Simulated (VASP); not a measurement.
# Ti₂Rh₆C: nudged elastic band

Ti₂Rh₆C, defect, 9 atoms in the cell. PBE, nudged elastic band; PAW potentials Rh_pv, Ti_sv, C (PBE set).

Path: an interstitial C atom hops to the next site of its kind; Moving images: 3.

## Input

INCAR.step1:
```
SYSTEM = Ti2Rh6C
PREC = Normal
ENCUT = 400
EDIFF = 1E-6
ISMEAR = 1
SIGMA = 0.1
LREAL = .False.
LASPH = .True.
NELM = 100
ALGO = Normal
LWAVE = .False.
LCHARG = .False.
IBRION = 2
NSW = 100
ISIF = 2
EDIFFG = -0.02
POTIM = 0.5
KPAR = 6
```

INCAR.step3, as INCAR.step1 but for:
```
- IBRION = 2
- ISIF = 2
- EDIFFG = -0.02
- POTIM = 0.5
- KPAR = 6
+ IBRION = 1
+ POTIM = 0.3
+ EDIFFG = -0.05
+ SPRING = -5
+ IMAGES = 3
+ KPAR = 2
```

KPOINTS:
```
k-points
0
Gamma
  5 5 5
```

00/POSCAR:
```
Ti2Rh6C
1.0
    0.0000000000      3.8220000000      3.8220000000
    3.8220000000      0.0000000000      3.8220000000
    3.8220000000      3.8220000000      0.0000000000
Rh Ti C
6 2 1
Direct
    0.0000000000      0.0000000000      0.5000000000
    0.5000000000      0.5000000000      1.0000000000
    0.9919414181      0.5080585819      0.0080585819
    0.5080585819      0.9919414181      0.4919414181
    0.5080585819      0.9919414181      0.0080585819
    0.9919414181      0.5080585819      0.4919414181
    0.9825887557      0.9825887557      0.0174112443
    0.5174112443      0.5174112443      0.4825887557
    0.2500000000      0.2500000000      0.7500000000
```

01/POSCAR:
```
Ti2Rh6C
1.0
    0.0000000000      3.8220000000      3.8220000000
    3.8220000000      0.0000000000      3.8220000000
    3.8220000000      3.8220000000      0.0000000000
Rh Ti C
6 2 1
Direct
   -0.0132480845     -0.0035213245      0.4965325318
    0.4797630736      0.5034682467      1.0035205521
    0.9692952322      0.5106838818      0.0107992887
    0.4907783522      0.9891999428      0.4893168930
    0.5007913355      0.9564363174      0.0435636965
    0.9829764987      0.5045795246      0.4954204660
    0.9791743126      0.9857809263      0.0142190910
    0.5044016936      0.5527978833      0.4472020936
    0.3560675861      0.2505746056      0.7494253833
```

02/POSCAR:
```
Ti2Rh6C
1.0
    0.0000000000      3.8220000000      3.8220000000
    3.8220000000      0.0000000000      3.8220000000
    3.8220000000      3.8220000000      0.0000000000
Rh Ti C
6 2 1
Direct
   -0.0184645295     -0.0066360065      0.4935003886
    0.4683996989      0.5065159086      1.0066197363
    0.9639213146      0.5063979306      0.0064975421
    0.4768166342      0.9934862109      0.4936183449
    0.4746393373      0.9405243211      0.0594760565
    0.9684362384      0.5065432819      0.4934564848
    0.9680119728      0.9840428399      0.0159574303
    0.4751599642      0.5687367474      0.4312628387
    0.4730793692      0.2503887801      0.7496111638
```

03/POSCAR:
```
Ti2Rh6C
1.0
    0.0000000000      3.8220000000      3.8220000000
    3.8220000000      0.0000000000      3.8220000000
    3.8220000000      3.8220000000      0.0000000000
Rh Ti C
6 2 1
Direct
   -0.0247420642     -0.0108095262      0.4893076648
    0.4537561050      0.5106931010      1.0108087536
    0.9578009765      0.5034590043      0.0035113829
    0.4647713886      0.9964878510      0.4965417598
    0.4441265080      0.9563840625      0.0436159605
    0.9607247187      0.5045832145      0.4954167683
    0.9644410532      0.9857770220      0.0142229854
    0.4406091199      0.5528563924      0.4471435959
    0.5885121942      0.2505688826      0.7494311247
```

04/POSCAR:
```
Ti2Rh6C
1.0
    0.0000000000      3.8220000000      3.8220000000
    3.8220000000      0.0000000000      3.8220000000
    3.8220000000      3.8220000000      0.0000000000
Rh Ti C
6 2 1
Direct
   -0.0474970050     -0.0080585505      0.4919414495
    0.4363858939      0.5080585505      1.0080585505
    0.9444444444      0.5000000000      0.0000000000
    0.4444444444      1.0000000000      0.5000000000
    0.4363858939      0.9919414495      0.0080585505
    0.9525029950      0.5080585505      0.4919414495
    0.9618554993      0.9825889452      0.0174110548
    0.4270333896      0.5174110548      0.4825889452
    0.6944444444      0.2500000000      0.7500000000
```

POSCAR.step1:
```
Ti2Rh6C
1.0
    0.0000000000      3.8220000000      3.8220000000
    3.8220000000      0.0000000000      3.8220000000
    3.8220000000      3.8220000000      0.0000000000
Rh Ti C
6 2 1
Direct
    0.0000000000      0.0000000000      0.5000000000
    0.5000000000      0.5000000000      0.0000000000
    0.0000000000      0.5000000000      0.0000000000
    0.5000000000      0.0000000000      0.5000000000
    0.5000000000      0.0000000000      0.0000000000
    0.0000000000      0.5000000000      0.5000000000
    0.0000000000      0.0000000000      0.0000000000
    0.5000000000      0.5000000000      0.5000000000
    0.2500000000      0.2500000000     -0.2500000000
```

POSCAR.step2:
```
Ti2Rh6C
1.0
    0.0000000000      3.8220000000      3.8220000000
    3.8220000000      0.0000000000      3.8220000000
    3.8220000000      3.8220000000      0.0000000000
Rh Ti C
6 2 1
Direct
    0.0000000000      0.0000000000      0.5000000000
    0.5000000000      0.5000000000      0.0000000000
    0.0000000000      0.5000000000      0.0000000000
    0.5000000000      0.0000000000      0.5000000000
    0.5000000000      0.0000000000      0.0000000000
    0.0000000000      0.5000000000      0.5000000000
    0.0000000000      0.0000000000      0.0000000000
    0.5000000000      0.5000000000      0.5000000000
   -0.2500000000      0.2500000000     -0.2500000000
```

Commands (each step's output is kept before the next begins):
```
cat potpaw_PBE.64/Rh_pv/POTCAR potpaw_PBE.64/Ti_sv/POTCAR potpaw_PBE.64/C/POTCAR > POTCAR
cp INCAR.step1 INCAR
cp POSCAR.step1 POSCAR
mpirun -np 6 vasp_std > vasp.out
cp POSCAR.step2 POSCAR
mpirun -np 6 vasp_std > vasp.out
# 00 and 04 hold the relaxed ends; the images between are interpolated (pair-distance (IDPP))
cp INCAR.step3 INCAR
mpirun -np 6 vasp_std > vasp.out
```

## Result

- Barrier (eV): 4.052
- Barrier of the reverse step (eV): 4.052
- Energy of the second end over the first (eV): 0.000
- Top of the path (share of its length): 0.50
- Length of the path (Å): 3.44
- Steps of the band: 59
- Ionic steps, all stages: 71
- Electronic steps, all stages: 1756

Energy along the relaxed band:

| Image | Distance along the path (Å) | Energy above the first end (eV) | Slope along the path (eV/Å) | Largest force across the path (eV/Å) |
|---|---|---|---|---|
| 0 | 0.000 | 0.000 | relaxed end |  |
| 1 | 0.859 | 1.721 | 2.859 | 0.041 |
| 2 | 1.718 | 4.052 | 0.003 | 0.044 |
| 3 | 2.578 | 1.715 | -2.841 | 0.040 |
| 4 | 3.437 | 0.000 | relaxed end |  |

The two ends have the same energy within 0.01 eV.

Limits: the cell holds 9 atoms, so the vacancy or interstitial meets its own images and the barrier isn't that of a lone defect; the middle image stays on the straight, symmetric line between the sites; a way around it wasn't tried.

VASP 6.6.1 took 5020 s on 6 cores (AMD EPYC 7R13 (Zen 3)), a shared host.
